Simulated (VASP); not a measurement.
Output of a VASP run:

File OUTCAR:
```
 ion  position               nearest neighbor table
   1  0.333  0.667  0.261-   3 2.66   3 2.66   3 2.66   2 3.35   2 3.35   2 3.35   2 3.52   2 3.52
                             2 3.52
   2  0.667  0.333  0.739-   3 2.66   3 2.66   3 2.66   1 3.35   1 3.35   1 3.35   1 3.52   1 3.52
                             1 3.52
   3  0.000  0.000  0.000-   1 2.66   2 2.66   2 2.66   1 2.66   2 2.66   1 2.66
  LATTYP: Found a hexagonal cell.
 ALAT       =     4.0010123144
 C/A-ratio  =     1.2681192818
 Subroutine PRICEL returns:
 Original cell was already a primitive cell.
 Subroutine GETGRP returns: Found 12 space group operations
The static configuration has the point symmetry D_3d.
The dynamic configuration has the point symmetry D_3d.
 Subroutine INISYM returns: Found 12 space group operations
 Subroutine IBZKPT returns following result:
 Found     62 irreducible k-points:

 Following reciprocal coordinates:
            Coordinates               Weight
  0.000000  0.000000  0.000000      1.000000
  0.111111 -0.000000  0.000000      6.000000
  0.222222 -0.000000  0.000000      6.000000
  0.333333  0.000000  0.000000      6.000000
  0.444444 -0.000000  0.000000      6.000000
  0.111111  0.111111  0.000000      6.000000
  0.222222  0.111111  0.000000     12.000000
  0.333333  0.111111  0.000000     12.000000
  0.444444  0.111111  0.000000      6.000000
  0.222222  0.222222  0.000000      6.000000
  0.333333  0.222222  0.000000     12.000000
  0.333333  0.333333  0.000000      2.000000
  0.000000  0.000000  0.166667      2.000000
  0.111111 -0.000000  0.166667      6.000000
 -0.000000  0.111111  0.166667      6.000000
  0.222222 -0.000000  0.166667      6.000000
 -0.000000  0.222222  0.166667      6.000000
  0.333333  0.000000  0.166667      6.000000
  0.000000  0.333333  0.166667      6.000000
  0.444444 -0.000000  0.166667      6.000000
 -0.000000  0.444444  0.166667      6.000000
  0.111111  0.111111  0.166667     12.000000
  0.222222  0.111111  0.166667     12.000000
 -0.111111  0.333333  0.166667     12.000000
  0.333333  0.111111  0.166667     12.000000
 -0.111111  0.444444  0.166667     12.000000
  0.444444  0.111111  0.166667     12.000000
  0.222222  0.222222  0.166667     12.000000
  0.333333  0.222222  0.166667     12.000000
 -0.222222 -0.444444  0.166667     12.000000
  0.333333  0.333333  0.166667      4.000000
  0.000000  0.000000  0.333333      2.000000
  0.111111 -0.000000  0.333333      6.000000
 -0.000000  0.111111  0.333333      6.000000
  0.222222 -0.000000  0.333333      6.000000
 -0.000000  0.222222  0.333333      6.000000
  0.333333  0.000000  0.333333      6.000000
  0.000000  0.333333  0.333333      6.000000
  0.444444 -0.000000  0.333333      6.000000
 -0.000000  0.444444  0.333333      6.000000
   k-points           NKPTS =     62   k-points in BZ     NKDIM =     62   number of bands    NBANDS=     15
   number of dos      NEDOS =    301   number of ions     NIONS =      3
   total plane-waves  NPLWV =  36000
   dimension x,y,z NGX =    30 NGY =   30 NGZ =   40
   dimension x,y,z NGXF=    60 NGYF=   60 NGZF=   80
   ions per type =               2   1
   PREC   = accura    normal or accurate (medium, high low for compatibility)
   ISTART =      0    job   : 0-new  1-cont  2-samecut
   ICHARG =      2    charge: 1-file 2-atom 10-const
   ISPIN  =      1    spin polarized calculation?
   LNONCOLLINEAR =      F non collinear calculations
   LSORBIT =      F    spin-orbit coupling
   INIWAV =      1    electr: 0-lowe 1-rand  2-diag
   ENCUT  =  520.0 eV  38.22 Ry    6.18 a.u.   7.44  7.44  9.43*2*pi/ulx,y,z
   NELM   =    100;   NELMIN=  2; NELMDL= -5     # of ELM steps
   EDIFF  = 0.1E-06   stopping-criterion for ELM
   LREAL  =      F    real-space projection
   NLSPLINE    = F    spline interpolate recip. space projectors
   LMAXMIX     =    6 max onsite mixed and CHGCAR
   VOSKOWN=      0    Vosko Wilk Nusair interpolation
...
```

**OSZICAR**
```
...
DAV:  12    -0.143214220495E+02   -0.60430E-05   -0.12696E-05  2091   0.265E-02    0.371E-02
DAV:  13    -0.143214217876E+02    0.26185E-06   -0.60075E-06  2070   0.203E-02    0.934E-03
DAV:  14    -0.143214216282E+02    0.15939E-06   -0.21745E-06  2343   0.120E-02    0.910E-04
DAV:  15    -0.143214217296E+02   -0.10140E-06   -0.95003E-08  1511   0.239E-03    0.789E-04
DAV:  16    -0.143214217233E+02    0.63121E-08   -0.11556E-08  1042   0.865E-04
   1 F= -.14321422E+02 E0= -.14321635E+02  d E =-.143214E+02
       N       E                     dE             d eps       ncg     rms          rms(c)
DAV:   1    -0.143282282317E+02   -0.68065E-02   -0.36034E-01  1895   0.380E+00    0.484E-01
DAV:   2    -0.143281175976E+02    0.11063E-03   -0.10173E-02  2049   0.706E-01    0.195E-01
DAV:   3    -0.143279016240E+02    0.21597E-03   -0.38259E-04  2576   0.150E-01    0.118E-01
DAV:   4    -0.143278240331E+02    0.77591E-04   -0.22001E-04  2098   0.109E-01    0.399E-02
DAV:   5    -0.143278241572E+02   -0.12409E-06   -0.26679E-05  1972   0.380E-02    0.129E-02
DAV:   6    -0.143278238635E+02    0.29370E-06   -0.17753E-06  2287   0.110E-02    0.609E-03
DAV:   7    -0.143278236444E+02    0.21906E-06   -0.16529E-07  1295   0.368E-03    0.174E-03
DAV:   8    -0.143278236836E+02   -0.39198E-07   -0.27324E-08  1007   0.157E-03
   2 F= -.14327824E+02 E0= -.14328127E+02  d E =-.640196E-02
       N       E                     dE             d eps       ncg     rms          rms(c)
DAV:   1    -0.143291544323E+02   -0.13308E-02   -0.16250E-01  1888   0.256E+00    0.315E-01
DAV:   2    -0.143291242411E+02    0.30191E-04   -0.45930E-03  2070   0.470E-01    0.131E-01
DAV:   3    -0.143290268484E+02    0.97393E-04   -0.16450E-04  2554   0.977E-02    0.802E-02
DAV:   4    -0.143289909717E+02    0.35877E-04   -0.96652E-05  2119   0.727E-02    0.250E-02
DAV:   5    -0.143289909369E+02    0.34769E-07   -0.11442E-05  1958   0.240E-02    0.819E-03
DAV:   6    -0.143289907644E+02    0.17247E-06   -0.61409E-07  2294   0.634E-03    0.413E-03
DAV:   7    -0.143289906394E+02    0.12504E-06   -0.62892E-08  1007   0.232E-03    0.140E-03
DAV:   8    -0.143289906532E+02   -0.13810E-07   -0.17491E-08   986   0.126E-03
   3 F= -.14328991E+02 E0= -.14329334E+02  d E =-.756893E-02
       N       E                     dE             d eps       ncg     rms          rms(c)
DAV:   1    -0.143289926543E+02   -0.20150E-05   -0.39843E-04  1923   0.127E-01    0.151E-02
DAV:   2    -0.143289927030E+02   -0.48691E-07   -0.11269E-05  2049   0.232E-02    0.669E-03
DAV:   3    -0.143289925603E+02    0.14275E-06   -0.37775E-07  2202   0.471E-03    0.412E-03
DAV:   4    -0.143289925873E+02   -0.27059E-07   -0.23388E-07  1463   0.365E-03
   4 F= -.14328993E+02 E0= -.14329335E+02  d E =-.757086E-02
       N       E                     dE             d eps       ncg     rms          rms(c)
DAV:   1    -0.143292046501E+02   -0.21209E-03   -0.81740E-03  1895   0.653E-01    0.705E-02
DAV:   2    -0.143290996354E+02    0.10501E-03   -0.28982E-04  2168   0.135E-01    0.413E-02
DAV:   3    -0.143290786635E+02    0.20972E-04   -0.43865E-05  2175   0.567E-02    0.182E-02
DAV:   4    -0.143290726185E+02    0.60450E-05   -0.16288E-05  2238   0.309E-02    0.119E-02
DAV:   5    -0.143290724986E+02    0.11993E-06   -0.17910E-06  1951   0.998E-03    0.229E-03
DAV:   6    -0.143290724965E+02    0.20254E-08   -0.91548E-08  1042   0.259E-03
   5 F= -.14329072E+02 E0= -.14329403E+02  d E =-.799092E-04
```

**OUTCAR**
```
------------------------ aborting loop because EDIFF is reached ----------------------------------------
  FORCE on cell =-STRESS in cart. coord.  units (eV):
  Direction    XX          YY          ZZ          XY          YZ          ZX
  --------------------------------------------------------------------------------------
  Total        1.0710733      1.0710731      1.0339698      0.0000000      0.0000000      0.0000000
  in kB       24.3966034     24.3965973     23.5514691      0.0000000      0.0000000      0.0000000
  external PRESSURE =      24.1148899 kB  Pullay stress =       0.0000000 kB
  volume of cell :       70.34
      direct lattice vectors                 reciprocal lattice vectors
     2.008298094 -3.478473906  0.000000000     0.248967024 -0.143741196 -0.000000000
     2.008298094  3.478473906  0.000000000     0.248967024  0.143741196  0.000000000
     0.000000000 -0.000000000  5.034467066    -0.000000000  0.000000000  0.198630756
  FREE ENERGIE OF THE ION-ELECTRON SYSTEM (eV)
  ---------------------------------------------------
  free  energy   TOTEN  =       -14.3290724965 eV

  energy  without entropy=      -14.3300643739  energy(sigma->0) =      -14.32940312

 reached required accuracy - stopping structural energy minimisation
```
(Selected blocks of OUTCAR.)

**POSCAR**
```
PtTe2
1
    2.0005063203    -3.4649782110     0.0000000000
    2.0005063203     3.4649782110     0.0000000000
   -0.0000000000     0.0000000000     5.0737608628
Te Pt
2 1
Direct
  0.3333330000   0.6666670000   0.2612116151
  0.6666670000   0.3333330000   0.7387883849
  0.0000000000   0.0000000000   0.0000000000
```

Question: Reconstruct the remaining input files.

Answer: Several could match; the one computed here: the input of the run itself, AM05 GGA, plane waves, VASP's PBE PAW potentials (set 64).

### KPOINTS
```
Automatic mesh
0
Gamma
9 9 6
0 0 0
```

### INCAR
```
SYSTEM = PtTe2
IBRION = 2   ! conjugate gradients
PREC = Accurate
NELM = 100   ! most electronic steps
NSW = 30
LWAVE = .FALSE.
LMAXMIX = 6   ! l cut-off of mixed one-centre charges
SIGMA = 0.1
GGA = AM   ! AM05
LCHARG = .FALSE.
ALGO = Normal
EDIFFG = -0.01
EDIFF = 1E-7   ! SCF stop (eV)
ISMEAR = 1
LREAL = .FALSE.   ! projection in real space or not
LASPH = .TRUE.   ! aspherical one-centre terms
ISIF = 4
ENCUT = 520   ! plane-wave cut-off (eV)
```

POTCAR, in this order: Te Pt (PBE.64 set). Program: vasp_std.

The compound is PtTe2 in the 1T layered structure. This cell is one point of a volume scan, at 0.97 of the reference volume. Symmetry was kept, so distortions that lower it aren't found.
